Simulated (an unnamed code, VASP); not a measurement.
# CdH2Se2: VASP beside the unnamed code, part 2 of 2

Aim: how closely do two programs agree when they are given the same cell, functional and k mesh? The cell is generated by rule, not measured, and may not be a known phase. Of the first pair: The cell is taken from a series of runs on this material, whose earlier steps may have relaxed, scaled, displaced or heated it; both programs get it as it stands.

VASP 6.6.1 and the unnamed code.

So far: The structure; the unnamed code: relaxation of cell and atoms, PBEsol, pair 1; VASP: relaxation of cell and atoms, PBEsol, pair 1; Differences.

### Step 5. VASP: relaxation of cell and atoms, PBEsol, pair 2

Level of this step: PBEsol; plane waves and PAW (Cd, H, Se); invented cell (VASP).

The relaxed volume is the usual yardstick between codes: in a stiff, nearly cubic crystal its relative difference is about their pressure difference at one cell divided by the bulk modulus.

The input, INCAR:

```
SYSTEM = CdH2Se2
PREC = Accurate
ENCUT = 500
EDIFF = 1E-07
NELM = 120
ISMEAR = 0
SIGMA = 0.02
LREAL = .FALSE.
ALGO = Normal
GGA = PS
NBANDS = 19
LORBIT = 11
LWAVE = .FALSE.
LCHARG = .FALSE.
ISIF = 3
IBRION = 2
NSW = 80
EDIFFG = -0.005
LASPH = .TRUE.
GGA_COMPAT = .FALSE.
NELMIN = 4
EFERMI = MIDGAP
KPAR = 4
```

The input, POSCAR:

```
CdH2Se2
1.0
    4.3101280000      0.0000030000      0.0000000000
   -2.1550670000      3.7326790000      0.0000000000
    0.0000000000      0.0000000000      5.8980330000
Cd H Se
1 2 2
Direct
    0.0000000000      0.0000000000      0.0000000000
    0.6666666667      0.3333333333      0.5295636698
    0.3333333333      0.6666666667      0.4704363302
    0.6666666667      0.3333333333      0.7817738558
    0.3333333333      0.6666666667      0.2182261442
```

The input, KPOINTS:

```
Automatic mesh
0
Gamma
6 6 4
0 0 0
```

The projector-augmented-wave data sets are Cd, H and Se (PBE family, release 64).

The run is started by

```
> mpirun -np 4 vasp_std
```

Numbers of over 12 decimals in the logs are rounded to 6 here.

Log:

```text
[banner, memory and clock lines left out]
running    4 mpi-ranks, on    1 nodes
[...]
[... a notice as in an earlier step ...]

 LDA part: xc-table for (Slater+PW92), standard interpolation
 POSCAR, INCAR and KPOINTS ok, starting setup
[...]
entering main loop
       N       E                     dE             d eps       ncg     rms          rms(c)
DAV:   1     0.147641484729E+03    0.14764E+03   -0.11800E+04   912   0.116E+03
DAV:   2    -0.691093967930E+01   -0.15455E+03   -0.14856E+03  1019   0.262E+02
DAV:   3    -0.166795252841E+02   -0.97686E+01   -0.97168E+01  1152   0.658E+01
DAV:   4    -0.167681645284E+02   -0.88639E-01   -0.88598E-01   999   0.578E+00
[...]
DAV:  13    -0.161468301133E+02   -0.32069E-05   -0.92449E-06   975   0.219E-02    0.273E-03
DAV:  14    -0.161468304040E+02   -0.29070E-06   -0.67988E-07  1123   0.504E-03    0.138E-03
DAV:  15    -0.161468304526E+02   -0.48655E-07   -0.14758E-07   780   0.270E-03
   1 F= -.16146830E+02 E0= -.16146830E+02  d E =-.161468E+02
[... from here on, the cycles between the ionic steps are left out ...]
   2 F= -.16147397E+02 E0= -.16147397E+02  d E =-.566199E-03
   3 F= -.16147686E+02 E0= -.16147686E+02  d E =-.855213E-03
   4 F= -.16148064E+02 E0= -.16148064E+02  d E =-.378017E-03
   5 F= -.16148069E+02 E0= -.16148069E+02  d E =-.383389E-03
   6 F= -.16148113E+02 E0= -.16148113E+02  d E =-.440809E-04
   7 F= -.16148168E+02 E0= -.16148168E+02  d E =-.991113E-04
   8 F= -.16148162E+02 E0= -.16148162E+02  d E =0.607784E-05
   9 F= -.16148173E+02 E0= -.16148173E+02  d E =-.477707E-05
  10 F= -.16148173E+02 E0= -.16148173E+02  d E =-.491584E-05
[...]
reached required accuracy - stopping structural energy minimisation
```

From OUTCAR (step 5):

```text
  Total       -0.0030702     -0.0030702     -0.0026109      0.0000000      0.0000000     -0.0000000
  in kB       -0.0513715     -0.0513715     -0.0436860      0.0000000      0.0000000     -0.0000000
  external PRESSURE =      -0.0488097 kB  Pullay stress =       0.0000000 kB

 POSITION                                       TOTAL-FORCE (eV/Angst)
 -----------------------------------------------------------------------------------
      0.00000      0.00000      0.00000        -0.000000     -0.000000     -0.000000
      2.16483      1.24987      3.12165        -0.000000      0.000000     -0.004659
     -0.00000      2.49973      2.77658         0.000000     -0.000000      0.004659
      2.16483      1.24987      4.61261         0.000000     -0.000000      0.001970
     -0.00000      2.49973      1.28561        -0.000000      0.000000     -0.001970
 -----------------------------------------------------------------------------------
    total drift:                                0.000000      0.000000     -0.000000

  FREE ENERGIE OF THE ION-ELECTRON SYSTEM (eV)
  ---------------------------------------------------
  free  energy   TOTEN  =       -16.1481730822 eV

  energy  without entropy=      -16.1481730822  energy(sigma->0) =      -16.14817308

[... 2 parts as in an earlier step ...]

[... 2 further parts left out ...]
[key lines of the parts left out:]
E-fermi :   1.4432
```

### Step 6. The unnamed code: relaxation of cell and atoms, PBEsol, pair 2

The same cell, functional, mesh and smearing now go to the unnamed code, which takes its cutoff from its data sets.

The cell is taken from a series of runs on this material, whose earlier steps may have relaxed, scaled, displaced or heated it; both programs get it as it stands.

The input, input.yaml:

```yaml
crystal:
  lattice:
    - [4.3101284356, 3.0277e-06, 0.0]
    - [-2.1550668399, 3.732679205, 0.0]
    - [0.0, 0.0, 5.8980331646]
  atoms:
    - { symbol: Cd, position: [0.0, 0.0, 0.0] }
    - { symbol: H, position: [0.6666666667, 0.3333333333, 0.5295636443] }
    - { symbol: H, position: [0.3333333333, 0.6666666667, 0.4704363557] }
    - { symbol: Se, position: [0.6666666667, 0.3333333333, 0.7817738825] }
    - { symbol: Se, position: [0.3333333333, 0.6666666667, 0.2182261175] }
kpoints:
  mp_grid: { grid: [6, 6, 4] }
hamiltonian:
  xc: pbesol
scf:
  occupations: { method: gaussian, width: 0.02 }
output:
  forces: true
  stress: true
  eigenvalues: true
  write_density: true
  write_potential: true
  elf: true
  volumetric_format: npy
relax:
  adjacent_minimum: "off"
  f_tol: 0.005
  max_steps: 80
  cell: { stress_tol: 0.05 }
```

The run is started by

```
> dft run input.yaml --threads 8 --pin off --max-ram 14336MiB --backend cpu --events-out ev --progress --plain --runs-dir out
```

Log:

```text
[...]
Crystal: 5 atoms, lattice volume = 94.890 Å³
Basis set: ecut = 420 eV, 1861 PW (Γ), exchange–correlation on 60×60×80 points (8 copies of the dense FFT grid, shifted against one another)
Bands: 33, of which v1, the nominal top of the filled ones, is band 27 counted from 1 (26 counted from 0)
Symmetry: 12 space group operations
[...]
k-points: 24 of 144
[...]
cell:  # Å, volume = 95.5023 Å³
    - [4.323202, 3.0369041447964078e-6, 5.444480576400294e-19]
    - [-2.161604, 3.744002, -2.7222436003700145e-19]
    - [7.450294691498723e-19, 0, 5.900275]
  atoms:
    - { symbol: Cd, position: [0, 0, 0] }
    - { symbol: H, position: [0.666667, 0.333333, 0.530093] }
    - { symbol: H, position: [0.333333, 0.666667, 0.469907] }
    - { symbol: Se, position: [0.666667, 0.333333, 0.782330] }
    - { symbol: Se, position: [0.333333, 0.666667, 0.217670] }
[key lines of the parts left out:]
SCF converged after 5 iterations
Free energy (F): -19064.445854 eV
Fermi energy:    6.573533 eV
P = ⅓ Tr σ = -0.0031 GPa (-0.031 kbar)
```

Elapsed: 1.8 s, on 8 threads of AMD EPYC 9R45 (Zen 5), shared host; peak memory 0.57 GiB.

### Step 7. Differences

What differs besides the data sets and the points named for the pairs above, as far as they apply: the data sets hold 54 valence electrons in the unnamed code (on its default PAW (the set named soft_2) files) and 26 in VASP. Total energies have different zeros and are not compared.

Compared:

```
                                         quantity  unnamed  VASP  difference
                                      volume (Å³)   95.50  95.75     -0.26 %
edge a after relaxation, in the typed setting (Å)   4.323  4.330     -0.15 %
edge c after relaxation, in the typed setting (Å)   5.900  5.898     +0.04 %
```

### Step 8. The unnamed code: relaxation of cell and atoms, PBEsol, pair 3

The relaxed volume is the usual yardstick between codes: in a stiff, nearly cubic crystal its relative difference is about their pressure difference at one cell divided by the bulk modulus. Its start cell is another than that of the pair before, and may be another structure of the material.

The two relaxations start from unlike cells of this crystal, so only their ends are compared.

The input, input.yaml:

```yaml
crystal:
  lattice:
    - [4.10949, 0.0, 0.0]
    - [-2.05475, 3.55893, 0.0]
    - [0.0, 0.0, 5.42744]
  atoms:
    - { symbol: Cd, position: [0.0, 0.0, 0.0] }
    - { symbol: H, position: [0.66666667, 0.33333333, 0.55096072] }
    - { symbol: H, position: [0.33333333, 0.66666667, 0.44903928] }
    - { symbol: Se, position: [0.66666667, 0.33333333, 0.759372] }
    - { symbol: Se, position: [0.33333333, 0.66666667, 0.240628] }
kpoints:
  mp_grid: { grid: [6, 6, 4] }
hamiltonian:
  xc: pbesol
scf:
  occupations: { method: gaussian, width: 0.1 }
output:
  forces: true
  stress: true
  eigenvalues: true
relax:
  adjacent_minimum: "off"
  f_tol: 0.05
  max_steps: 80
  cell: { stress_tol: 0.5 }
```

Log:

```text
[...]
Crystal: 5 atoms, lattice volume = 79.378 Å³
Basis set: ecut = 420 eV, 1555 PW (Γ), exchange–correlation on 60×60×80 points (8 copies of the dense FFT grid, shifted against one another)
Bands: 33, of which v1, the nominal top of the filled ones, is band 27 counted from 1 (26 counted from 0)
Symmetry: 12 space group operations
[...]
k-points: 24 of 144
[...]
cell:  # Å, volume = 94.8895 Å³
    - [4.310128, 3.027688682924586e-6, 4.122281928401279e-17]
    - [-2.155067, 3.732679, -2.0611409642006354e-17]
    - [5.444328857963825e-17, 0, 5.898033]
  atoms:
    - { symbol: Cd, position: [0, 0, 5.0500108560267e-18] }
    - { symbol: H, position: [0.666667, 0.333333, 0.529564] }
    - { symbol: H, position: [0.333333, 0.666667, 0.470436] }
    - { symbol: Se, position: [0.666667, 0.333333, 0.781774] }
    - { symbol: Se, position: [0.333333, 0.666667, 0.218226] }
[key lines of the parts left out:]
SCF converged after 7 iterations
Free energy (F): -19064.445396 eV
Fermi energy:    6.670926 eV
P = ⅓ Tr σ = 0.2253 GPa (2.253 kbar)
```

The job ended after 2 s (8 threads of AMD EPYC 9R45 (Zen 5), shared host; peak memory 0.57 GiB).

### Step 9. VASP: relaxation of cell and atoms, PBEsol, pair 3

Its own start cell and the same functional, mesh and smearing now go to VASP, with its own data sets.

INCAR, as its differences from that of step 5:

```diff
@@ -6,3 +6,3 @@
 ISMEAR = 0
-SIGMA = 0.02
+SIGMA = 0.1
 LREAL = .FALSE.
```

The input, POSCAR:

```
CdH2Se2
1.0
    4.3238510123      0.0000031326      0.0000000000
   -2.1619286833      3.7445635983      0.0000000000
    0.0000000000      0.0000000000      5.8397579281
Cd H Se
1 2 2
Direct
    0.0000000000      0.0000000000      0.0000000000
    0.6666666667      0.3333333333      0.5241863663
    0.3333333333      0.6666666667      0.4758136337
    0.6666666667      0.3333333333      0.7796121003
    0.3333333333      0.6666666667      0.2203878997
```

KPOINTS is that of step 5.

The run is started by

```
> mpirun -np 4 vasp_std
```

Log:

```text
[... set-up lines as in an earlier step ...]
 entering main loop
       N       E                     dE             d eps       ncg     rms          rms(c)
DAV:   1     0.147670486490E+03    0.14767E+03   -0.11909E+04   912   0.117E+03
DAV:   2    -0.718083212515E+01   -0.15485E+03   -0.14982E+03  1033   0.262E+02
DAV:   3    -0.166846928021E+02   -0.95039E+01   -0.94654E+01  1125   0.654E+01
DAV:   4    -0.167671565604E+02   -0.82464E-01   -0.82411E-01  1029   0.589E+00
[...]
DAV:  13    -0.161476601550E+02   -0.28223E-05   -0.80343E-06   975   0.204E-02    0.243E-03
DAV:  14    -0.161476603897E+02   -0.23476E-06   -0.57874E-07  1134   0.460E-03    0.123E-03
DAV:  15    -0.161476604261E+02   -0.36343E-07   -0.12338E-07   786   0.243E-03
   1 F= -.16147660E+02 E0= -.16147660E+02  d E =-.161477E+02
[... from here on, the cycles between the ionic steps are left out ...]
   2 F= -.16147795E+02 E0= -.16147795E+02  d E =-.134566E-03
   3 F= -.16147807E+02 E0= -.16147807E+02  d E =-.146322E-03
  13 F= -.16147954E+02 E0= -.16147954E+02  d E =-.449778E-04
  14 F= -.16147958E+02 E0= -.16147958E+02  d E =-.438968E-05
  15 F= -.16147971E+02 E0= -.16147971E+02  d E =-.170004E-04
  16 F= -.16147994E+02 E0= -.16147994E+02  d E =-.397911E-04
  17 F= -.16148030E+02 E0= -.16148030E+02  d E =-.758950E-04
  18 F= -.16148065E+02 E0= -.16148065E+02  d E =-.110660E-03
  19 F= -.16148066E+02 E0= -.16148066E+02  d E =-.111545E-03
  20 F= -.16148078E+02 E0= -.16148078E+02  d E =-.122089E-04
  21 F= -.16148099E+02 E0= -.16148099E+02  d E =-.329965E-04
  22 F= -.16148100E+02 E0= -.16148100E+02  d E =-.347118E-04
  23 F= -.16148113E+02 E0= -.16148113E+02  d E =-.129167E-04
 trial-energy change:   -0.000013  1 .order   -0.000013   -0.000019   -0.000008
 step:   0.6839(harm=  0.6839)  dis= 0.00138  next Energy=   -16.148116 (dE=-0.159E-04)
 reached required accuracy - stopping structural energy minimisation
```

From OUTCAR (step 9):

```text
  Total       -0.0172326     -0.0172326      0.0164097      0.0000000      0.0000000     -0.0000000
  in kB       -0.2886903     -0.2886904      0.2749046      0.0000000      0.0000000     -0.0000000
  external PRESSURE =      -0.1008254 kB  Pullay stress =       0.0000000 kB

 POSITION                                       TOTAL-FORCE (eV/Angst)
 -----------------------------------------------------------------------------------
      0.00000     -0.00000      0.00000        -0.000000      0.000000     -0.000000
      2.16605      1.25057      3.10931        -0.000000      0.000000     -0.004924
     -0.00000      2.50114      2.77507         0.000000     -0.000000      0.004924
      2.16605      1.25057      4.60028         0.000000     -0.000000      0.000458
     -0.00000      2.50114      1.28410        -0.000000      0.000000     -0.000458
 -----------------------------------------------------------------------------------
    total drift:                               -0.000000     -0.000000     -0.000000

  FREE ENERGIE OF THE ION-ELECTRON SYSTEM (eV)
  ---------------------------------------------------
  free  energy   TOTEN  =       -16.1481132688 eV

  energy  without entropy=      -16.1481132688  energy(sigma->0) =      -16.14811327

[... 2 parts as in an earlier step ...]

[... 2 further parts left out ...]
[key lines of the parts left out:]
E-fermi :   1.4505
```

### Step 10. Side by side

What differs besides the data sets and the points named for the pairs above, as far as they apply: the data sets hold 54 valence electrons in the unnamed code (on its default PAW (the set named soft_2) files) and 26 in VASP. Total energies have different zeros and are not compared.

Both answers:

```
                                         quantity  unnamed  VASP  difference
                                      volume (Å³)   94.89  95.64     -0.78 %
edge a after relaxation, in the typed setting (Å)   4.310  4.332     -0.51 %
edge c after relaxation, in the typed setting (Å)   5.898  5.884     +0.23 %
```

### Step 11. What came out

```yaml
difference_in_volume_relaxation_of_cell_and_atoms_pbesol_pair_1: -0.34 %
difference_in_volume_relaxation_of_cell_and_atoms_pbesol_pair_2: -0.26 %
difference_in_volume_relaxation_of_cell_and_atoms_pbesol_pair_3: -0.78 %
```

**Reading.** The difference in volume is -0.78 % (relaxation of cell and atoms, PBEsol, pair 3), within the 1.2 % picked in this series as the mark of a large difference, as far as the stopping tolerances let one tell. The data sets hold unlike numbers of valence electrons (54 in the unnamed code and 26 in VASP), so part of the differences may come from the potentials. 1 further pair of this series is not shown here. How closely two codes agree says nothing of how well the functional describes the real material.

[Lines on the potential files, build, host, timing and source positions are cut from VASP's logs without a mark.]

[Logs are printed without paths, hosts, clocks, repeated set-up lines and the standing remarks that a program may print on its own settings, such as how far it seeks lower states.]

[Hosts, paths, dates, database ids (printed as entryN), source tags and the programs' standing remarks are cut or masked in the printed files.]

[VASP runs that did not converge can be left out without a line of their own.]
